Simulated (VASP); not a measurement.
A convergence study with VASP on SrTe (rock salt): a few settings are varied, all else stays as given below, so the limit is that of these other settings. The cell's lengths are 1 % over those of the tabulated start and one atom is moved, so it is off equilibrium.

```xyz
2
Lattice="0.0000 3.3633 3.3633 3.3633 0.0000 3.3633 3.3633 3.3633 0.0000" Properties=species:S:1:pos:R:3 pbc="T T T"
Sr     0.0000     0.0000     0.0000
Te     3.4239     3.3633     3.3633
```

These are PBE GGA, VASP's PBE PAW potentials (set 64) (plane waves; VASP) values and carry that method's errors. The last row used: LREAL = Auto, 600 eV cut-off, 6×6×6 Γ-centred mesh, Gaussian smearing of 0.050 eV, potentials Sr_sv Te.

```json
[
 {"setting": "ENCUT = 300, LREAL = .FALSE., PREC = Normal", "E (eV/atom)": "-4.1318", "pressure (GPa)": "-0.04", "largest force (eV/Å)": "0.142", "plane waves": "934"},
 {"setting": "ENCUT = 400, LREAL = .FALSE., PREC = Normal", "E (eV/atom)": "-4.1310", "pressure (GPa)": "-0.01", "largest force (eV/Å)": "0.142", "plane waves": "1411"},
 {"setting": "ENCUT = 500, LREAL = .FALSE., PREC = Normal", "E (eV/atom)": "-4.1319", "pressure (GPa)": "0.01", "largest force (eV/Å)": "0.142", "plane waves": "1964"},
 {"setting": "ENCUT = 600, LREAL = .FALSE., PREC = Normal", "E (eV/atom)": "-4.1319", "pressure (GPa)": "0.01", "largest force (eV/Å)": "0.142", "plane waves": "2637"},
 {"setting": "ENCUT = 500, LREAL = .FALSE., PREC = Accurate", "E (eV/atom)": "-4.1319", "pressure (GPa)": "0.01", "largest force (eV/Å)": "0.142", "plane waves": "1964"},
 {"setting": "ENCUT = 600, LREAL = .FALSE., PREC = Accurate", "E (eV/atom)": "-4.1319", "pressure (GPa)": "0.02", "largest force (eV/Å)": "0.142", "plane waves": "2637"},
 {"setting": "ENCUT = 300, LREAL = Auto, PREC = Normal", "E (eV/atom)": "-4.1317", "pressure (GPa)": "-0.08", "largest force (eV/Å)": "0.141", "plane waves": "934"},
 {"setting": "ENCUT = 400, LREAL = Auto, PREC = Normal", "E (eV/atom)": "-4.1313", "pressure (GPa)": "-0.01", "largest force (eV/Å)": "0.148", "plane waves": "1411"},
 {"setting": "ENCUT = 500, LREAL = Auto, PREC = Normal", "E (eV/atom)": "-4.1327", "pressure (GPa)": "0.00", "largest force (eV/Å)": "0.149", "plane waves": "1964"},
 {"setting": "ENCUT = 600, LREAL = Auto, PREC = Normal", "E (eV/atom)": "-4.1323", "pressure (GPa)": "0.08", "largest force (eV/Å)": "0.149", "plane waves": "2637"},
 {"setting": "ENCUT = 300, LREAL = Auto, PREC = Accurate", "E (eV/atom)": "-4.1320", "pressure (GPa)": "-0.05", "largest force (eV/Å)": "0.141", "plane waves": "934"},
 {"setting": "ENCUT = 400, LREAL = Auto, PREC = Accurate", "E (eV/atom)": "-4.1311", "pressure (GPa)": "-0.01", "largest force (eV/Å)": "0.145", "plane waves": "1411"},
 {"setting": "ENCUT = 500, LREAL = Auto, PREC = Accurate", "E (eV/atom)": "-4.1324", "pressure (GPa)": "0.00", "largest force (eV/Å)": "0.142", "plane waves": "1964"},
 {"setting": "ENCUT = 600, LREAL = Auto, PREC = Accurate", "E (eV/atom)": "-4.1322", "pressure (GPa)": "0.02", "largest force (eV/Å)": "0.138", "plane waves": "2637"}
]
```

Left out are rungs that failed or repeat a setting and relaxations that didn't move; long series are thinned to 24 rows.

The compound is SrTe in the rock salt structure. The cell was not relaxed at this level, it is distorted from the ideal structure.
